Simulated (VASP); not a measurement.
Calculation: PBE GGA, VASP's PBE PAW potentials (set 64) (plane waves; VASP).

The input files of a VASP run:

### INCAR
```
ICHARG  =  11   # fixed density
LORBIT  =  11
GGA  =  PE   # PBE
SYSTEM  =  Pb
LREAL  =  .FALSE.   # projection in real space or not
PREC  =  Accurate
LCHARG  =  .FALSE.
LMAXMIX  =  4
ENCUT  =  520
ISMEAR  =  0
SIGMA  =  0.05
ALGO  =  Normal   # blocked Davidson
LWAVE  =  .FALSE.
NELM  =  100
EDIFF  =  1E-7
LASPH  =  .TRUE.   # aspherical one-centre terms
```

File POSCAR:
```
Pb
1
    0.0000000000     2.5136416318     2.5136416318
    2.5136416318     0.0000000000     2.5136416318
    2.5136416318     2.5136416318     0.0000000000
Pb
1
Direct
  0.0000000000   0.0000000000   0.0000000000
```

### KPOINTS
```
k-points along high-symmetry lines
15
Line-mode
Reciprocal
  0.000000   0.000000   0.000000 ! GAMMA
  0.500000   0.000000   0.500000 ! X

  0.500000   0.000000   0.500000 ! X
  0.625000   0.250000   0.625000 ! U

  0.375000   0.375000   0.750000 ! K
  0.000000   0.000000   0.000000 ! GAMMA

  0.000000   0.000000   0.000000 ! GAMMA
  0.500000   0.500000   0.500000 ! L

  0.500000   0.500000   0.500000 ! L
  0.500000   0.250000   0.750000 ! W

  0.500000   0.250000   0.750000 ! W
  0.500000   0.000000   0.500000 ! X
```

POTCAR, in this order: Pb_d (PBE.64 set). Program: vasp_std. Read from the step before: CHGCAR.

Output of the run:

### OSZICAR
```
       N       E                     dE             d eps       ncg     rms          rms(c)
DAV:   1     0.105164852415E+03    0.10516E+03   -0.73931E+03  1986   0.149E+03
DAV:   2     0.111335799126E+01   -0.10405E+03   -0.10197E+03  2040   0.331E+02
DAV:   3    -0.381121434491E+01   -0.49246E+01   -0.48697E+01  2376   0.831E+01
DAV:   4    -0.391339081077E+01   -0.10218E+00   -0.10214E+00  2336   0.128E+01
DAV:   5    -0.391806858333E+01   -0.46778E-02   -0.46776E-02  2491   0.247E+00
DAV:   6    -0.391828419284E+01   -0.21561E-03   -0.21561E-03  2616   0.439E-01
DAV:   7    -0.391828662481E+01   -0.24320E-05   -0.24321E-05  2544   0.454E-02
DAV:   8    -0.391828669953E+01   -0.74719E-07   -0.74483E-07  1982   0.637E-03
   1 F= -.39182867E+01 E0= -.39175525E+01  d E =-.146832E-02
```

File OUTCAR:
```
 val. band max:        7.0756233832   @ k =   0.5000   0.2500   0.7500

 cond. band min:       7.0899415949   @ k =   0.5000   0.2321   0.7321



 k-point     1 :       0.0000    0.0000    0.0000
  band No.  band energies     occupation
      1     -10.2673      2.00000
      2     -10.2673      2.00000
      3     -10.2673      2.00000
      4     -10.1463      2.00000
      5     -10.1463      2.00000
      6      -4.6746      2.00000
      7      13.8289      0.00000
      8      13.8289      0.00000
      9      13.8289      0.00000
     10      16.5033      0.00000
     11      17.5248      0.00000

 k-point     2 :       0.0357    0.0000    0.0357
  band No.  band energies     occupation
      1     -10.2691      2.00000
      2     -10.2642      2.00000
      3     -10.2642      2.00000
      4     -10.1481      2.00000
      5     -10.1449      2.00000
      6      -4.6435      2.00000
      7      13.5817      0.00000
      8      13.6849      0.00000
      9      13.6849      0.00000
     10      16.3633      0.00000
     11      17.8056      0.00000

 k-point     3 :       0.0714    0.0000    0.0714
  band No.  band energies     occupation
      1     -10.2744      2.00000
      2     -10.2548      2.00000
      3     -10.2548      2.00000
      4     -10.1535      2.00000
      5     -10.1410      2.00000
      6      -4.5499      2.00000
      7      12.9884      0.00000
      8      13.3061      0.00000
      9      13.3061      0.00000
     10      16.0346      0.00000
     11      18.4204      0.00000

 k-point     4 :       0.1071    0.0000    0.1071
  band No.  band energies     occupation
      1     -10.2827      2.00000
      2     -10.2395      2.00000
      3     -10.2395      2.00000
      4     -10.1625      2.00000
      5     -10.1346      2.00000
      6      -4.3942      2.00000
      7      12.2438      0.00000
      8      12.7934      0.00000
      9      12.7934      0.00000
     10      15.6421      0.00000
...
```

The density is held fixed in this step, so its total energy and stress have no physical meaning. Unless said otherwise, spin-orbit coupling is left out, though it shifts the bands of the heavy elements here.

Pb in the fcc structure is a metal. The "val. band max" and "cond. band min" in the output are only the highest filled and lowest empty levels among the k-points of the path, so their difference is no band gap. It was relaxed first.
